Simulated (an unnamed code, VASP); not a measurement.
# One calculation of Hf3Co, two programs

INCAR

```
SYSTEM = Hf3Co
PREC = Accurate
ENCUT = 600
EDIFF = 1E-6
ISMEAR = 0
SIGMA = 0.1
LREAL = .False.
LASPH = .True.
NELM = 60
ALGO = Fast
ISIF = 3
LWAVE = .False.
LCHARG = .False.
GGA = PE
IBRION = 2
NSW = 90
EDIFFG = -0.04
```

File KPOINTS:

```
regular mesh
0
Gamma
  4 4 4
  0 0 0
```

File POSCAR:

```
Hf3Co
1.0
    4.0649112688      0.0000000000      0.0000000000
    0.0000000000      4.0649112688      0.0000000000
    0.0000000000      0.0000000000      4.0649112688
Hf Co
3 1
Direct
    0.0000000000      0.5000000000      0.5000000000
    0.5000000000      0.0000000000      0.5000000000
    0.5000000000      0.5000000000      0.0000000000
    0.0000000000      0.0000000000      0.0000000000
```

Input for the unnamed code:

```yaml
crystal:
  lattice:
    - [4.0649112688, 0.0, 0.0]
    - [0.0, 4.0649112688, 0.0]
    - [0.0, 0.0, 4.0649112688]
  atoms:
    - { symbol: Hf, position: [0.0, 0.5, 0.5] }
    - { symbol: Hf, position: [0.5, 0.0, 0.5] }
    - { symbol: Hf, position: [0.5, 0.5, 0.0] }
    - { symbol: Co, position: [0.0, 0.0, 0.0] }
basis:
  ecutwfc: 420
kpoints:
  mp_grid: { grid: [4, 4, 4] }
hamiltonian:
  xc: pbe
scf:
  occupations: { method: gaussian, width: 0.1 }
  lower_state_search: "off"
output:
  forces: true
  stress: true
  eigenvalues: true
relax:
  adjacent_minimum: "off"
  f_tol: 0.04
  max_steps: 70
  cell: { stress_tol: 0.4 }
```

Alike in both runs: task relaxation of cell and atoms; functional PBE; k mesh 4 × 4 × 4; occupations gaussian, width 0.1 eV; no spin polarisation.

|  | VASP | unnamed code |
| --- | --- | --- |
| version | VASP 6.6.1 | unnamed code |
| potentials or method | VASP PAW PBE potentials, release 64 (Hf_pv, Co) | scalar-relativistic, plane waves, PAW |
| plane-wave cutoff (eV) | 600 | 420 |
| valence electrons in the cell | 39 | 95 |

```tsv
	VASP	unnamed code	unnamed code less VASP
gap on the k mesh at the Fermi level, each at its own relaxed structure (eV)	none	none	-
relaxed volume (Å³/atom)	19.03	19.13	+0.099
relaxed cell length with the largest relative difference (Å)	4.238	4.246	+0.0073
energy change over the relaxation (meV/atom)	-121	-130	-8.5
```

A gap of «none» marks a metal or a gap that the smearing closes. The two sets of potentials don't hold the same shells in valence.

Caveats: the k mesh is coarse (spacing up to 0.39 Å⁻¹), so the values aren't converged. Spin-orbit coupling is left out, which matters for the levels of Hf. Spin polarisation is off, so any magnetic state and its effect on volume and gap are missing.

Run times:

- unnamed code: 16 s of wall time on 1 thread of an Arm Neoverse V1, started by `dft run input.yaml --threads 1 --pin off --max-ram 2560MiB --backend cpu --events-out ev --progress --plain --runs-dir out`.

Each time is that of a single run on a host shared with other jobs, which can slow it. The unnamed code's time covers its whole relaxation, of 4 steps. The unnamed code was a development build. These times show the scale of the cost.
